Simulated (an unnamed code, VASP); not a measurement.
# Cross-check of ZnGaAsSe (GaAs/ZnSe(110) superlattice, 5 + 5 layers, a = 5.63 A) between VASP and the unnamed code, part 2 of 2

Wanted: the spread between two codes on one cell, functional and k mesh. The cell is taken from a series of runs on this material, whose earlier steps may have relaxed, scaled, displaced or heated it; both programs get it as it stands.

VASP 6.6.1 and the unnamed code.

So far: The starting structure; the unnamed code: single point, LDA.

## 3. VASP: single point, LDA

Level of this step: LDA; plane waves and PAW (Ga_d, As, Zn, Se) (VASP).

The same cell, functional (in two slightly different forms), mesh and smearing now go to VASP, with its own data sets.

Lines of VASP's logs that name or quote its potential files are left out.

Contents of INCAR:

```
SYSTEM = ZnGaAsSe
PREC = Accurate
ENCUT = 400
EDIFF = 1E-06
NELM = 120
ISMEAR = -1
SIGMA = 0.02
LREAL = .FALSE.
ALGO = Normal
GGA = PW92
NBANDS = 111
LORBIT = 11
LWAVE = .FALSE.
LCHARG = .FALSE.
ISIF = 2
LASPH = .TRUE.
GGA_COMPAT = .FALSE.
EFERMI = MIDGAP
KPAR = 4
```

Contents of POSCAR:

```
ZnGaAsSe
1.0
    5.6300000000      0.0000000000      0.0000000000
    0.0000000000      3.9810111781      0.0000000000
    0.0000000000      0.0000000000     19.9050558904
Ga As Zn Se
5 5 5 5
Direct
    0.0000000000      0.0000000000      1.0000000000
    0.5000000000      0.5000000000      0.1000000000
    0.0000000000      0.0000000000      0.2000000000
    0.5000000000      0.5000000000      0.3000000000
    0.0000000000      0.0000000000      0.4000000000
    0.2500000000      0.5000000000      1.0000000000
    0.7500000000      0.0000000000      0.1000000000
    0.2500000000      0.5000000000      0.2000000000
    0.7500000000      0.0000000000      0.3000000000
    0.2500000000      0.5000000000      0.4000000000
    0.5000000000      0.5000000000      0.5000000000
    0.0000000000      0.0000000000      0.6000000000
    0.5000000000      0.5000000000      0.7000000000
    0.0000000000      0.0000000000      0.8000000000
    0.5000000000      0.5000000000      0.9000000000
    0.7500000000      0.0000000000      0.5000000000
    0.2500000000      0.5000000000      0.6000000000
    0.7500000000      0.0000000000      0.7000000000
    0.2500000000      0.5000000000      0.8000000000
    0.7500000000      0.0000000000      0.9000000000
```

Contents of KPOINTS:

```
Automatic mesh
0
Gamma
6 8 1
0 0 0
```

The projector-augmented-wave data sets are Ga_d, As, Zn and Se (LDA family, release 64).

On the command line:

```bash
$ mpirun -np 4 vasp_std
```

Numbers of over 12 decimals in the logs are rounded to 6 here.

Output:

```text
[banner, memory and clock lines left out]
running    4 mpi-ranks, on    1 nodes
 distrk:  each k-point on    1 cores,    4 groups
 distr:  one band on    1 cores,    1 groups

 POSCAR found type information on POSCAR GaAsZnSe
 POSCAR found :  4 types and      20 ions
|                                                                             |
|               ----> ADVICE to this user running VASP <----                  |
|                                                                             |
|     You have a (more or less) 'large supercell' and for larger cells it     |
|     might be more efficient to use real-space projection operators.         |
|     Therefore, try LREAL= Auto in the INCAR file.                           |
|     Mind: For very accurate calculation, you might also keep the            |
|     reciprocal projection scheme (i.e. LREAL=.FALSE.).                      |
|                                                                             |

|                                                                             |
|               ----> ADVICE to this user running VASP <----                  |
|                                                                             |
|     You enforced a specific xc type in the INCAR file but a different       |
|     [... a line on the potential file left out ...]
|     I HOPE YOU KNOW WHAT YOU ARE DOING!                                     |
|                                                                             |

 LDA part: xc-table for (Slater(with rela. corr.)+PW92), standard interpolation
 POSCAR, INCAR and KPOINTS ok, starting setup
 FFT: planning ... GRIDC
 FFT: planning ... GRID_SOFT
 FFT: planning ... GRID
 WAVECAR not read
 entering main loop
       N       E                     dE             d eps       ncg     rms          rms(c)
DAV:   1     0.171285376026E+04    0.17129E+04   -0.64949E+04  4678   0.181E+03
DAV:   2     0.279169791506E+03   -0.14337E+04   -0.13703E+04  4544   0.527E+02
DAV:   3    -0.538312876319E+02   -0.33300E+03   -0.31467E+03  5176   0.194E+02
DAV:   4    -0.860026880198E+02   -0.32171E+02   -0.31702E+02  5264   0.583E+01
DAV:   5    -0.876250004722E+02   -0.16223E+01   -0.16161E+01  6080   0.136E+01    0.132E+01
DAV:   6    -0.848767910228E+02    0.27482E+01   -0.50206E+00  6320   0.313E+01    0.940E+00
DAV:   7    -0.846901408711E+02    0.18665E+00   -0.58153E+00  5256   0.721E+00    0.280E+00
DAV:   8    -0.846539492786E+02    0.36192E-01   -0.62615E-01  5287   0.534E+00    0.951E-01
DAV:   9    -0.846455468034E+02    0.84025E-02   -0.10140E-01  5592   0.304E+00    0.298E-01
DAV:  10    -0.846446795542E+02    0.86725E-03   -0.21601E-02  5776   0.152E+00    0.152E-01
DAV:  11    -0.846449759762E+02   -0.29642E-03   -0.45781E-03  5800   0.405E-01    0.124E-01
DAV:  12    -0.846450292805E+02   -0.53304E-04   -0.64080E-04  5192   0.178E-01    0.689E-02
DAV:  13    -0.846450325582E+02   -0.32778E-05   -0.13082E-04  5296   0.199E-01    0.186E-02
DAV:  14    -0.846450313436E+02    0.12147E-05   -0.45232E-05  5680   0.943E-02    0.744E-03
DAV:  15    -0.846450323062E+02   -0.96266E-06   -0.13305E-05  6016   0.178E-02    0.491E-03
DAV:  16    -0.846450326010E+02   -0.29473E-06   -0.29062E-06  3392   0.128E-02
   1 F= -.84645033E+02 E0= -.84645032E+02  d E =-.814912E-06
```

Parts of OUTCAR (step 3):

```text
ion  position               nearest neighbor table
   1  0.000  0.000  0.000-   7 2.44  20 2.44   6 2.44   6 2.44
   2  0.500  0.500  0.100-   6 2.44   8 2.44   7 2.44   7 2.44
   3  0.000  0.000  0.200-   9 2.44   7 2.44   8 2.44   8 2.44
   4  0.500  0.500  0.300-   8 2.44  10 2.44   9 2.44   9 2.44
   5  0.000  0.000  0.400-   9 2.44  16 2.44  10 2.44  10 2.44
   6  0.250  0.500  0.000-   2 2.44  15 2.44   1 2.44   1 2.44
   7  0.750  0.000  0.100-   1 2.44   3 2.44   2 2.44   2 2.44
   8  0.250  0.500  0.200-   4 2.44   2 2.44   3 2.44   3 2.44
   9  0.750  0.000  0.300-   3 2.44   5 2.44   4 2.44   4 2.44
  10  0.250  0.500  0.400-   4 2.44  11 2.44   5 2.44   5 2.44
  11  0.500  0.500  0.500-  10 2.44  17 2.44  16 2.44  16 2.44
  12  0.000  0.000  0.600-  16 2.44  18 2.44  17 2.44  17 2.44
  13  0.500  0.500  0.700-  19 2.44  17 2.44  18 2.44  18 2.44
  14  0.000  0.000  0.800-  18 2.44  20 2.44  19 2.44  19 2.44
  15  0.500  0.500  0.900-   6 2.44  19 2.44  20 2.44  20 2.44
  16  0.750  0.000  0.500-   5 2.44  12 2.44  11 2.44  11 2.44
  17  0.250  0.500  0.600-  11 2.44  13 2.44  12 2.44  12 2.44
  18  0.750  0.000  0.700-  14 2.44  12 2.44  13 2.44  13 2.44
  19  0.250  0.500  0.800-  13 2.44  15 2.44  14 2.44  14 2.44
  20  0.750  0.000  0.900-   1 2.44  14 2.44  15 2.44  15 2.44

  LATTYP: Found a simple orthorhombic cell.
 ALAT       =     3.9810111781
 B/A-ratio  =     1.4142135624
 C/A-ratio  =     5.0000000000

 Subroutine GETGRP returns: Found  4 space group operations
 (whereof  2 operations were pure point group operations)

The static configuration has the point symmetry C_1h.
 The point group associated with its full space group is C_2v.

 Found     20 irreducible k-points:

   k-points           NKPTS =     20   k-points in BZ     NKDIM =     20   number of bands    NBANDS=    111

   dimension x,y,z NGX =    40 NGY =   28 NGZ =  140
   dimension x,y,z NGXF=    80 NGYF=   56 NGZF=  280

   ENCUT  =  400.0 eV  29.40 Ry    5.42 a.u.   9.18  6.49 32.46*2*pi/ulx,y,z

   NELECT =     180.0000    total number of electrons

 k-points in reciprocal lattice and weights: Automatic mesh
   0.00000000  0.00000000  0.00000000       0.021
   0.16666667  0.00000000  0.00000000       0.042
   0.33333333  0.00000000  0.00000000       0.042
   0.50000000  0.00000000  0.00000000       0.021
   0.00000000  0.12500000  0.00000000       0.042
   0.16666667  0.12500000  0.00000000       0.083
   0.33333333  0.12500000  0.00000000       0.083
   0.50000000  0.12500000  0.00000000       0.042
   0.00000000  0.25000000  0.00000000       0.042
[...]
0.33333333  0.50000000  0.00000000       0.042
   0.50000000  0.50000000  0.00000000       0.021

 average (electrostatic) potential at core
       1 -68.2445       2 -68.0804       3 -68.1371       4 -68.0804       5 -68.2445
       6 -54.2005       7 -54.3912       8 -54.3231       9 -54.3912      10 -54.2005
      11 -37.3022      12 -37.4261      13 -37.3780      14 -37.4261      15 -37.3022
      16 -61.5391      17 -61.3326      18 -61.3915      19 -61.3326      20 -61.5391

 E-fermi :   3.3709

 k-point     1 :       0.0000    0.0000    0.0000
  band No.  band energies     occupation
    ...
     86       2.4048      2.00000
     87       2.8741      2.00000
     88       2.9094      2.00000
     89       2.9495      2.00000
     90       3.1704      1.99991
     91       3.5713      0.00009
     92       4.7576      0.00000
     93       5.0376      0.00000
     94       5.1243      0.00000
     95       5.1505      0.00000
    ...

 k-point     2 :       0.1667    0.0000    0.0000
  band No.  band energies     occupation
    ...
     86       2.2911      2.00000
     87       2.4316      2.00000
     88       2.6983      2.00000
     89       2.8095      2.00000
     90       2.8780      2.00000
     91       4.5770      0.00000
     92       4.8031      0.00000
     93       4.8435      0.00000
     94       4.9063      0.00000
     95       5.2755      0.00000
    ...

 k-point     3 :       0.3333    0.0000    0.0000
  band No.  band energies     occupation
    ...
     86       2.1483      2.00000
     87       2.2661      2.00000
     88       2.2870      2.00000
     89       2.3111      2.00000
     90       2.4112      2.00000
     91       4.5464      0.00000
     92       4.5563      0.00000
     93       5.0068      0.00000
     94       5.1023      0.00000
     95       5.1663      0.00000
    ...

  Total       -4.4590448     -4.2636072     -3.5134825      0.0000000      0.0000000      0.0000000
  in kB      -16.0135355    -15.3116705    -12.6177869      0.0000000      0.0000000      0.0000000
  external PRESSURE =     -14.6476643 kB  Pullay stress =       0.0000000 kB

  energy-cutoff  :      400.00
  volume of cell :      446.13
      direct lattice vectors                 reciprocal lattice vectors
     5.630000000  0.000000000  0.000000000     0.177619893  0.000000000  0.000000000
     0.000000000  3.981011178  0.000000000     0.000000000  0.251192462  0.000000000
     0.000000000  0.000000000 19.905055890     0.000000000  0.000000000  0.050238492

 POSITION                                       TOTAL-FORCE (eV/Angst)
 -----------------------------------------------------------------------------------
      0.00000      0.00000      0.00000         0.351369      0.000000      0.382293
      2.81500      1.99051      1.99051        -0.137765      0.000000      0.029490
      0.00000      0.00000      3.98101         0.132480      0.000000      0.000000
      2.81500      1.99051      5.97152        -0.137765      0.000000     -0.029490
      0.00000      0.00000      7.96202         0.351369      0.000000     -0.382293
      1.40750      1.99051      0.00000         0.015667      0.000000     -0.397306
      4.22250      0.00000      1.99051        -0.161368      0.000000     -0.104709
      1.40750      1.99051      3.98101         0.021672      0.000000      0.000000
      4.22250      0.00000      5.97152        -0.161368      0.000000      0.104709
      1.40750      1.99051      7.96202         0.015667      0.000000      0.397306
      2.81500      1.99051      9.95253        -0.316315      0.000000     -0.306606
      0.00000      0.00000     11.94303         0.097143      0.000000      0.021249
      2.81500      1.99051     13.93354        -0.072961      0.000000      0.000000
      0.00000      0.00000     15.92404         0.097143      0.000000     -0.021249
      2.81500      1.99051     17.91455        -0.316315      0.000000      0.306606
      4.22250      0.00000      9.95253         0.044826      0.000000      0.286383
      1.40750      1.99051     11.94303         0.069804      0.000000      0.092101
      4.22250      0.00000     13.93354        -0.007913      0.000000      0.000000
      1.40750      1.99051     15.92404         0.069804      0.000000     -0.092101
      4.22250      0.00000     17.91455         0.044826      0.000000     -0.286383
 -----------------------------------------------------------------------------------
    total drift:                                0.000286      0.000000      0.000000

  FREE ENERGIE OF THE ION-ELECTRON SYSTEM (eV)
  ---------------------------------------------------
  free  energy   TOTEN  =       -84.6450326010 eV

  energy  without entropy=      -84.6450317861  energy(sigma->0) =      -84.64503219

 total charge
# of ion       s       p       d       tot
------------------------------------------
    1        0.893   0.792  10.002  11.686
    2        0.893   0.819   9.995  11.708
    3        0.894   0.817   9.995  11.706
    4        0.893   0.819   9.995  11.708
    5        0.893   0.792  10.002  11.686
    6        1.214   1.603   0.030   2.847
    7        1.217   1.603   0.032   2.852
    8        1.217   1.604   0.032   2.853
    9        1.217   1.603   0.032   2.852
   10        1.214   1.603   0.030   2.847
   11        0.567   0.483   9.775  10.825
   12        0.552   0.470   9.785  10.806
   13        0.551   0.471   9.785  10.807
   14        0.552   0.470   9.785  10.806
   15        0.567   0.483   9.775  10.825
   16        1.446   2.421   0.035   3.902
   17        1.442   2.424   0.032   3.898
   18        1.441   2.423   0.032   3.897
   19        1.442   2.424   0.032   3.898
   20        1.446   2.421   0.035   3.902
--------------------------------------------------
tot         20.552  26.543  99.216 146.311

[... 3 further parts left out ...]
```

The run ends at a pressure of -1.46 GPa, with forces up to 0.52 eV/Å.

## 4. Comparison

Known differences besides the potentials themselves: the data sets hold 280 valence electrons in the unnamed code (on its default PAW (the set named soft_2) files) and 180 in VASP; the cutoff is 420 eV in the unnamed code and 400 eV in VASP; VASP's log shows a relativistic correction to its local exchange, the unnamed code's none. Total energies have different zeros and are not compared.

Compared:

| quantity | unnamed code | VASP | difference |
| --- | --- | --- | --- |
| gap on the k mesh (eV) | 0.367 | 0.401 | -0.034 |

A gap on the mesh is an upper bound, since the band edges may lie between its points.

## 5. Results

```yaml
difference_in_gap_on_the_k_mesh_single_point_lda: -0.034 eV
```

**Reading.** The difference in gap on the k mesh is -0.034 eV (single point, LDA), within the 0.08 eV picked in this series as the mark of a large difference. The data sets hold unlike numbers of valence electrons (280 in the unnamed code and 180 in VASP), so part of the differences may come from the potentials. How closely two codes agree says nothing of how well the functional describes the real material.

[Lines on the potential files, build, host, timing and source positions are cut from VASP's logs without a mark.]

[Logs are printed without paths, hosts, clocks, repeated set-up lines and the standing remarks that a program may print on its own settings, such as how far it seeks lower states.]

[Hosts, paths, dates, database ids (printed as entryN), source tags and the programs' standing remarks are cut or masked in the printed files.]

[VASP runs that did not converge can be left out without a line of their own.]
